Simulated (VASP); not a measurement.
Method: LDA (Ceperley-Alder, Perdew-Zunger), VASP's LDA PAW potentials (set 64) (plane waves; VASP).

VASP ran on this input.

**INCAR**
```
SYSTEM = Ag2O
PREC = Accurate
ENCUT = 620
EDIFF = 1E-6
NELM = 100
ALGO = Normal
LREAL = .FALSE.
LASPH = .TRUE.
ISMEAR = 0
SIGMA = 0.05
LMAXMIX = 4
LWAVE = .FALSE.
LCHARG = .FALSE.
IBRION = 2
ISIF = 3
NSW = 40
EDIFFG = -0.02
PSTRESS = 300
```

KPOINTS:
```
K-points
0
G
  5 5 5
```

### POSCAR
```
Ag2O
1.0
  4.4315074929   0.0000000000   0.0000000000
  0.0000000000   4.4315074929   0.0000000000
  0.0000000000   0.0000000000   4.4315074929
Ag O
4 2
Cart
  3.3236306197   1.1078768732   3.3236306197
  1.1078768732   3.3236306197   3.3236306197
  3.3236306197   3.3236306197   1.1078768732
  1.1078768732   1.1078768732   1.1078768732
  0.0000000000   0.0000000000   0.0000000000
  2.2157537464   2.2157537464   2.2157537464
```

POTCAR, in this order: Ag O (LDA.64 set). Program: vasp_std.

### Question
What will the output report for the number of irreducible k-points (NKPTS), largest plane-wave count, number of space-group operations, FFT grid (NGX, NGY, NGZ)?

### Answer

| Property | Result |
|---|---|
| number of irreducible k-points (NKPTS) | 10 |
| largest plane-wave count | 3064 |
| number of space-group operations | 48 |
| FFT grid (NGX, NGY, NGZ) | 36 × 36 × 36 |

The compound is Ag2O in the cuprite structure. This run relaxes it under an external pressure of 30 GPa. Symmetry was kept, so distortions that lower it aren't found.
